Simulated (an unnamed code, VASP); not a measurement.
# BaH2: VASP beside the unnamed code, part 2 of 3

Wanted: the spread between two codes on one cell, functional and k mesh. The cell is generated by rule, not measured, and may not be a known phase. The cell is taken from a series of VASP runs on this material, whose earlier steps may have relaxed, scaled or displaced it; both programs get it as it stands.

VASP 6.6.1 and the unnamed code.

So far. Step 3 (unnamed code: single point, PBEsol): The run ends at a pressure of 3.53 GPa, with forces up to 0.061 eV/Å.

The structure was built from a prototype and need not be the compound's stable phase.

### 6. The unnamed code: band structure, PBEsol, spin-orbit coupling

Level of this step: the unnamed code beside VASP: Kohn-Sham DFT, plane waves, PBEsol, spin-orbit coupling (unnamed code).

The same path points are solved in both programs, so levels can be compared one by one.

The cell is taken from a series of VASP runs on this material, whose earlier steps may have relaxed, scaled or displaced it; both programs get it as it stands.

input.yaml reads:

```yaml
crystal:
  lattice:
    - [3.889087998, 0.0, 0.0]
    - [-1.944543999, 3.368049003, 0.0]
    - [0.0, 0.0, 6.07543]
  atoms:
    - { symbol: Ba, position: [0.0, 0.0, 0.0] }
    - { symbol: H, position: [0.333333333, 0.666666667, 0.1933749905] }
    - { symbol: H, position: [0.666666667, 0.333333333, 0.8066250095] }
hamiltonian:
  xc: pbesol
  pseudopotentials: { kind: paw_fr }
magnetization:
  noncollinear: true
  spin_orbit: true
kpoints:
  mp_grid: { grid: [8, 8, 6] }
  band_path:
    path:
      - [0.0, 0.0, 0.0]
      - [0.13333, 0.0, 0.0]
      - [0.3, 0.0, 0.0]
      - [0.46667, 0.0, 0.0]
      - [0.46667, 0.06667, 0.0]
      - [0.41111, 0.17778, 0.0]
      - [0.35556, 0.28889, 0.0]
      - [0.28889, 0.28889, 0.0]
      - [0.17778, 0.17778, 0.0]
      - [0.06667, 0.06667, 0.0]
      - [0.0, 0.0, 0.03333]
      - [0.0, 0.0, 0.2]
      - [0.0, 0.0, 0.36667]
      - [0.0, 0.0, 0.5]
      - [0.16667, 0.0, 0.5]
      - [0.3, 0.0, 0.5]
      - [0.46667, 0.0, 0.5]
      - [0.5, 0.0, 0.5]
      - [0.46667, 0.06667, 0.5]
      - [0.41111, 0.17778, 0.5]
      - [0.35556, 0.28889, 0.5]
      - [0.28889, 0.28889, 0.5]
      - [0.17778, 0.17778, 0.5]
      - [0.06667, 0.06667, 0.5]
      - [0.5, 0.0, 0.46667]
      - [0.5, 0.0, 0.3]
      - [0.5, 0.0, 0.13333]
      - [0.33333, 0.33333, 0.0]
      - [0.33333, 0.33333, 0.16667]
      - [0.33333, 0.33333, 0.33333]
      - [0.33333, 0.33333, 0.5]
    npoints: 1
scf:
  occupations: { method: gaussian, width: 0.02 }
  n_extra_bands: 14
output:
  forces: true
  stress: true
  eigenvalues: true
```

Started as:

```bash
dft run input.yaml --threads 2 --pin off --max-ram 4608MiB --backend cpu --events-out ev --progress --plain --runs-dir out
```

Numbers of over 12 decimals in the logs are rounded to 6 here.

What it wrote:

```text
[...]
non-collinear run that drives no moment, with spin-orbit: no starting moment large enough to seed its density (crystal.atoms[].spin), no starting occupations that ask for one, no magnetisation constraint and no magnetic field, so the semilocal B_xc is pinned to zero
Crystal: 3 atoms, lattice volume = 79.580 Å³
[...]
k-point 0: bands = [... 8 lower, -0.5433, -0.5433, 2.1234, 2.1234, 4.3312, 4.3312, 6.1468, 6.1468, ... 10 higher]
  k-point 1: bands = [... 8 lower, -0.4934, -0.4934, 2.0002, 2.0002, 4.5710, 4.5710, 6.1501, 6.1501, ... 10 higher]
  k-point 2: bands = [... 8 lower, -0.3848, -0.3848, 1.7736, 1.7736, 5.1661, 5.1661, 6.1567, 6.1567, ... 10 higher]
  k-point 49: bands = [... 8 lower, 0.8136, 0.8136, 1.5753, 1.5753, 4.9659, 4.9659, 5.9837, 5.9837, ... 10 higher]
[key lines of the parts left out:]
SCF converged after 8 iterations
Magnetization: |M| = 0.0000 μB,  M = (+0.0000, +0.0000, +0.0000) μB
Free energy (F): -5899.061862 eV
Fermi energy:    3.154558 eV
P = ⅓ Tr σ = 3.5171 GPa (35.171 kbar)
```

Elapsed: 26 s, on 2 threads of Arm Neoverse N1, shared host; peak memory 0.52 GiB; 52 s of CPU time.

### 7. VASP: band structure, PBEsol, spin-orbit coupling

The same cell, functional, mesh and smearing now go to VASP, with its own data sets and cutoff.

INCAR reads:

```
SYSTEM = BaH2
PREC = Accurate
ENCUT = 400
EDIFF = 1E-06
NELM = 100
ISMEAR = 0
SIGMA = 0.02
LREAL = .FALSE.
ALGO = Normal
GGA = PS
LNONCOLLINEAR = .TRUE.
MAGMOM = 0 0 0 0 0 0 0 0 0
NBANDS = 24
GGA_COMPAT = .FALSE.
LASPH = .TRUE.
LSORBIT = .TRUE.
LORBIT = 11
LWAVE = .FALSE.
LCHARG = .FALSE.
KPAR = 4
ISIF = 2
```

POSCAR reads:

```
BaH2
1.0
    3.8890879980      0.0000000000      0.0000000000
   -1.9445439990      3.3680490030      0.0000000000
    0.0000000000      0.0000000000      6.0754300000
Ba H
1 2
Direct
    0.0000000000      0.0000000000      0.0000000000
    0.3333333330      0.6666666670      0.1933749905
    0.6666666670      0.3333333330      0.8066250095
```

KPOINTS reads:

```
Automatic mesh
0
Gamma
8 8 6
0 0 0
```

KPOINTS_OPT reads:

```
Line mode
16
Line-mode
Reciprocal
  0.00000000   0.00000000   0.00000000 GAMMA
  0.50000000   0.00000000   0.00000000 M

  0.50000000   0.00000000   0.00000000 M
  0.33333333   0.33333333   0.00000000 K

  0.33333333   0.33333333   0.00000000 K
  0.00000000   0.00000000   0.00000000 GAMMA

  0.00000000   0.00000000   0.00000000 GAMMA
  0.00000000   0.00000000   0.50000000 A

  0.00000000   0.00000000   0.50000000 A
  0.50000000   0.00000000   0.50000000 L

  0.50000000   0.00000000   0.50000000 L
  0.33333333   0.33333333   0.50000000 H

  0.33333333   0.33333333   0.50000000 H
  0.00000000   0.00000000   0.50000000 A

  0.50000000   0.00000000   0.50000000 L
  0.50000000   0.00000000   0.00000000 M

  0.33333333   0.33333333   0.00000000 K
  0.33333333   0.33333333   0.50000000 H
```

The projector-augmented-wave data sets are Ba_sv and H (PBE family, release 64).

Started as:

```bash
mpirun -np 4 vasp_ncl
```

What it wrote:

```text
[banner, memory and clock lines left out]
running    4 mpi-ranks, on    1 nodes
[...]
[... a notice as in an earlier step ...]

 LDA part: xc-table for (Slater+PW92), standard interpolation
 POSCAR, INCAR and KPOINTS ok, starting setup
[...]
entering main loop
       N       E                     dE             d eps       ncg     rms          rms(c)
DAV:   1     0.631059612622E+02    0.63106E+02   -0.41237E+03  2400   0.664E+02
DAV:   2    -0.534486270788E+01   -0.68451E+02   -0.65968E+02  3392   0.155E+02
DAV:   3    -0.104352126390E+02   -0.50903E+01   -0.50688E+01  3432   0.443E+01
DAV:   4    -0.106329471490E+02   -0.19773E+00   -0.19763E+00  3584   0.653E+00
[...]
DAV:  12    -0.931338981949E+01   -0.21393E-03   -0.19389E-04  2664   0.630E-02    0.195E-02
DAV:  13    -0.931342612502E+01   -0.36306E-04   -0.10767E-04  2784   0.481E-02    0.588E-03
DAV:  14    -0.931342677166E+01   -0.64664E-06   -0.18979E-06  2624   0.744E-03
   1 F= -.93134268E+01 E0= -.93134268E+01  d E =-.579220E-34  mag=     0.0000     0.0000    -0.0000
 Start KPOINTS_OPT (optional k-point list driver)
k-point batch [1-50\144]
       N       E                     dE             ncg
DAV:   1    -0.349864847360E+04   -0.13932E+05     2400
DAV:   2    -0.687922163265E+04   -0.33806E+04     3408
DAV:   3    -0.714852596661E+04   -0.26930E+03     3392
DAV:   4    -0.715976371260E+04   -0.11238E+02     3672
DAV:   5    -0.715991118335E+04   -0.14747E+00     3128
DAV:   6    -0.715991293918E+04   -0.17558E-02     3648
DAV:   7    -0.715991294953E+04   -0.10347E-04     3008
DAV:   8    -0.715991294981E+04   -0.27850E-06     2256
[...]
k-point batch [101-144\144]
       N       E                     dE             ncg
DAV:   1    -0.993510103501E+03   -0.16294E+05     2112
DAV:   2    -0.386086032609E+04   -0.28674E+04     2944
DAV:   3    -0.408219241310E+04   -0.22133E+03     3072
DAV:   4    -0.409061996637E+04   -0.84276E+01     3120
DAV:   5    -0.409072133891E+04   -0.10137E+00     2824
DAV:   6    -0.409072300149E+04   -0.16626E-02     3152
DAV:   7    -0.409072301723E+04   -0.15738E-04     2648
DAV:   8    -0.409072301781E+04   -0.58324E-06     2008
```

From OUTCAR (step 7):

```text
  Total        3.0545156      3.0545156     -0.2427344      0.0000000     -0.0000000      0.0000000
  in kB       61.4964057     61.4964057     -4.8869597      0.0000000     -0.0000000      0.0000000
  external PRESSURE =      39.3686172 kB  Pullay stress =       0.0000000 kB

 POSITION                                       TOTAL-FORCE (eV/Angst)
 -----------------------------------------------------------------------------------
      0.00000      0.00000      0.00000        -0.000000      0.000000      0.000000
     -0.00000      2.24537      1.17484        -0.000000      0.000000     -0.002737
      1.94454      1.12268      4.90059         0.000000     -0.000000      0.002737
 -----------------------------------------------------------------------------------
    total drift:                               -0.000000     -0.000000      0.000000

  FREE ENERGIE OF THE ION-ELECTRON SYSTEM (eV)
  ---------------------------------------------------
  free  energy   TOTEN  =        -9.3134267717 eV

  energy  without entropy=       -9.3134267717  energy(sigma->0) =       -9.31342677

 magnetization (x)
# of ion       s       p       d       tot
------------------------------------------
    1       -0.000   0.000   0.000  -0.000
    2        0.000   0.000   0.000   0.000
    3        0.000   0.000   0.000   0.000
--------------------------------------------------
tot          0.000   0.000   0.000   0.000

 magnetization (y)
# of ion       s       p       d       tot
------------------------------------------
    1        0.000  -0.000  -0.000  -0.000
    2       -0.000  -0.000   0.000  -0.000
    3        0.000   0.000   0.000   0.000
--------------------------------------------------
tot          0.000  -0.000  -0.000  -0.000

 magnetization (z)
# of ion       s       p       d       tot
------------------------------------------
    1        0.000   0.000  -0.000   0.000
    2        0.000   0.000   0.000   0.000
    3        0.000   0.000   0.000   0.000
--------------------------------------------------
tot          0.000   0.000  -0.000   0.000

[... 1 part as in an earlier step ...]

[... 2 further parts left out ...]
[key lines of the parts left out:]
E-fermi :  -0.7381
```

The run ends at a pressure of 3.94 GPa, with forces up to 0.0027 eV/Å.

### 8. Differences

What differs besides the data sets and the points named for the pairs above, as far as they apply: spin-orbit coupling enters by fully relativistic files in the unnamed code and inside the spheres in VASP. Total energies have different zeros and are not compared.

Both answers:

```
                     quantity  unnamed  VASP  difference
               pressure (GPa)    3.52   3.94       -0.42
gap over the path points (eV)   1.507  1.401      +0.105
```

Levels at points of the path, from each program's valence-band top (eV; 4 filled, then empty):

```
k (reciprocal lattice)                                                unnamed                                                   VASP
     0.000 0.000 0.000  -2.94 -2.94 -0.28 -0.28 1.93 1.93 3.75 3.75 3.87 3.87  -3.04 -3.04 -0.23 -0.23 1.84 1.84 3.64 3.64 3.76 3.76
     0.133 0.000 0.000  -2.55 -2.55 -0.65 -0.65 2.20 2.20 3.49 3.49 4.21 4.21  -2.64 -2.64 -0.63 -0.63 2.11 2.11 3.43 3.43 4.14 4.14
     0.300 0.000 0.000  -1.95 -1.95 -0.95 -0.95 2.43 2.43 3.26 3.26 5.49 5.49  -2.01 -2.01 -0.98 -0.98 2.35 2.35 3.21 3.21 5.47 5.47
     0.467 0.000 0.000  -2.28 -2.28 -0.16 -0.16 1.75 1.75 3.79 3.79 5.36 5.36  -2.36 -2.36 -0.17 -0.17 1.65 1.65 3.70 3.70 5.25 5.25
     0.467 0.067 0.000  -2.23 -2.23 -0.18 -0.18 1.80 1.80 3.85 3.85 4.92 4.92  -2.31 -2.31 -0.20 -0.20 1.70 1.70 3.75 3.75 4.90 4.90
     0.411 0.178 0.000  -1.85 -1.85 -0.53 -0.53 2.27 2.27 4.02 4.02 4.14 4.14  -1.93 -1.93 -0.55 -0.55 2.18 2.18 3.93 3.93 4.09 4.09
     0.356 0.289 0.000  -1.36 -1.36 -0.98 -0.98 2.98 2.98 3.47 3.47 4.22 4.22  -1.42 -1.42 -1.03 -1.03 2.90 2.90 3.40 3.40 4.13 4.13
     0.289 0.289 0.000  -1.45 -1.45 -0.93 -0.93 2.89 2.89 3.48 3.48 4.21 4.21  -1.51 -1.51 -0.97 -0.97 2.80 2.80 3.42 3.42 4.12 4.12
     0.178 0.178 0.000  -1.49 -1.49 -1.37 -1.37 2.79 2.79 3.12 3.12 4.37 4.37  -1.54 -1.54 -1.42 -1.42 2.72 2.72 3.06 3.06 4.43 4.43
     0.067 0.067 0.000  -2.64 -2.64 -0.57 -0.57 2.13 2.13 3.55 3.55 4.12 4.12  -2.73 -2.73 -0.54 -0.54 2.05 2.05 3.49 3.49 4.04 4.04
```

At this near-relaxed geometry the largest component of a force difference is 60 meV/Å. Among the levels compared at these points, filled levels agree within 93 meV and empty ones within 111 meV.

### 9. Other set-ups

Further runs change the set-up of one program: the unnamed code's method, potentials or start, or VASP's data sets, cutoff or form of LDA. The table gives the unnamed code less VASP for each quantity, since a change that brings one quantity closer may part another.

```
                                       run  r.m.s. force difference (meV/Å)  pressure (GPa)  gap over the path points (eV)
                                  as above                               28           -0.42                           0.11
                      cores kept as stored                               28           -0.41                           0.10
  the unnamed code's larger PAW set (cutoff 1000 eV)                               28           -0.42                           0.11
norm-conserving potentials (cutoff 980 eV)                               30           -0.44                           0.11
```

Wall times of the further runs, in the table's order: the unnamed code 26 s, the unnamed code 91 s and the unnamed code 93 s, on 2 threads of Arm Neoverse N1, shared host.

### 10. VASP: band structure, PBEsol

Levels along a path test the potential and the projectors away from the mesh points. The cell compared in this pair holds 79.18 Å³, against 79.58 Å³ for the pair before.

INCAR reads:

```
SYSTEM = BaH2
PREC = Accurate
ENCUT = 400
EDIFF = 1E-06
NELM = 100
ISMEAR = 0
SIGMA = 0.02
LREAL = .FALSE.
ALGO = Normal
GGA = PS
NBANDS = 19
LORBIT = 11
LWAVE = .FALSE.
LCHARG = .FALSE.
KPAR = 4
ISIF = 2
```

POSCAR reads:

```
BaH2
1.0
    3.8890879980      0.0000000000      0.0000000000
   -1.9445439990      3.3512087580      0.0000000000
    0.0000000000      0.0000000000      6.0754300000
Ba H
1 2
Direct
    0.0000000000      0.0000000000      0.0000000000
    0.3342376939      0.6684753887      0.1942305441
    0.6657623061      0.3315246113      0.8057694559
```

KPOINTS is that of step 7.

KPOINTS_OPT reads:

```
Line mode
16
Line-mode
Reciprocal
  0.00000000   0.00000000   0.00000000 GAMMA
  0.66834592  -0.33417296   0.00000000 X

  0.66834592  -0.33417296   0.00000000 X
  0.50000000   0.00000000   0.00000000 S

  0.50000000   0.00000000   0.00000000 S
  0.50000000   0.00000000   0.50000000 R

  0.50000000   0.00000000   0.50000000 R
  0.66834592  -0.33417296   0.50000000 A

  0.66834592  -0.33417296   0.50000000 A
  0.00000000   0.00000000   0.50000000 Z

  0.00000000   0.00000000   0.50000000 Z
  0.00000000   0.00000000   0.00000000 GAMMA

  0.00000000   0.00000000   0.00000000 GAMMA
  0.00000000   0.50000000   0.00000000 Y

  0.00000000   0.50000000   0.00000000 Y
  0.33165408   0.33417296   0.00000000 X1

  0.33165408   0.33417296   0.00000000 X1
  0.33165408   0.33417296   0.50000000 A1

  0.33165408   0.33417296   0.50000000 A1
  0.00000000   0.50000000   0.50000000 T

  0.00000000   0.50000000   0.50000000 T
  0.00000000   0.50000000   0.00000000 Y

  0.00000000   0.00000000   0.50000000 Z
  0.00000000   0.50000000   0.50000000 T
```

Started as:

```bash
mpirun -np 4 vasp_std
```

What it wrote:

```text
[... set-up lines as in an earlier step ...]
 entering main loop
       N       E                     dE             d eps       ncg     rms          rms(c)
DAV:   1     0.465335389975E+02    0.46534E+02   -0.39108E+03  4332   0.415E+02
DAV:   2    -0.770775820185E+01   -0.54241E+02   -0.50904E+02  5848   0.104E+02
DAV:   3    -0.103601778938E+02   -0.26524E+01   -0.26366E+01  5645   0.214E+01
DAV:   4    -0.104186898528E+02   -0.58512E-01   -0.58476E-01  5729   0.280E+00
[...]
DAV:  11    -0.909928053102E+01   -0.44009E-03   -0.40366E-04  5179   0.680E-02    0.369E-02
DAV:  12    -0.909929033742E+01   -0.98064E-05   -0.14701E-04  4871   0.412E-02    0.306E-03
DAV:  13    -0.909929108764E+01   -0.75022E-06   -0.41964E-06  5173   0.797E-03
   1 F= -.90992911E+01 E0= -.90992911E+01  d E =-.657170E-20
 Start KPOINTS_OPT (optional k-point list driver)
k-point batch [1-114\192]
       N       E                     dE             ncg
DAV:   1    -0.994017526076E+04   -0.37334E+05     4332
DAV:   2    -0.159896641407E+05   -0.60495E+04     5894
DAV:   3    -0.162777326902E+05   -0.28807E+03     5505
DAV:   4    -0.162835732507E+05   -0.58406E+01     5622
DAV:   5    -0.162837084681E+05   -0.13522E+00     5189
DAV:   6    -0.162837121424E+05   -0.36743E-02     5497
DAV:   7    -0.162837122372E+05   -0.94815E-04     4543
DAV:   8    -0.162837122395E+05   -0.22613E-05     3385
DAV:   9    -0.162837122396E+05   -0.16401E-06     2868
k-point batch [115-192\192]
       N       E                     dE             ncg
DAV:   1    -0.254831345635E+04   -0.32676E+05     2964
DAV:   2    -0.649637994130E+04   -0.39481E+04     3998
DAV:   3    -0.667827091823E+04   -0.18189E+03     3729
DAV:   4    -0.668190358069E+04   -0.36327E+01     3823
DAV:   5    -0.668198789944E+04   -0.84319E-01     3578
DAV:   6    -0.668199016921E+04   -0.22698E-02     3763
DAV:   7    -0.668199023336E+04   -0.64157E-04     3242
DAV:   8    -0.668199023499E+04   -0.16262E-05     2442
DAV:   9    -0.668199023510E+04   -0.11333E-06     1984
```

Parts of OUTCAR (step 10):

```text
  Total        3.1354435      3.1585902     -0.2325043      0.0000000     -0.0014381      0.0000000
  in kB       63.4429389     63.9112911     -4.7045202      0.0000000     -0.0290984      0.0000000
  external PRESSURE =      40.8832366 kB  Pullay stress =       0.0000000 kB

 POSITION                                       TOTAL-FORCE (eV/Angst)
 -----------------------------------------------------------------------------------
      0.00000      0.00000      0.00000         0.000000      0.000000      0.000000
     -0.00000      2.24020      1.18003        -0.000000     -0.001513      0.001530
      1.94454      1.11101      4.89540         0.000000      0.001513     -0.001530
 -----------------------------------------------------------------------------------
    total drift:                                0.000000      0.000000      0.000000

  FREE ENERGIE OF THE ION-ELECTRON SYSTEM (eV)
  ---------------------------------------------------
  free  energy   TOTEN  =        -9.0992910876 eV

  energy  without entropy=       -9.0992910876  energy(sigma->0) =       -9.09929109

[... 3 further parts left out ...]
[key lines of the parts left out:]
E-fermi :  -0.7628
```

The run ends at a pressure of 4.09 GPa, with forces up to 0.0022 eV/Å.

(Continued in part 3 of 3.)

[Lines on the potential files, build, host, timing and source positions are cut from VASP's logs without a mark.]

[Logs are printed without paths, hosts, clocks, repeated set-up lines and the standing remarks that a program may print on its own settings, such as how far it seeks lower states.]

[Hosts, paths, dates, database ids (printed as entryN), source tags and the programs' standing remarks are cut or masked in the printed files.]
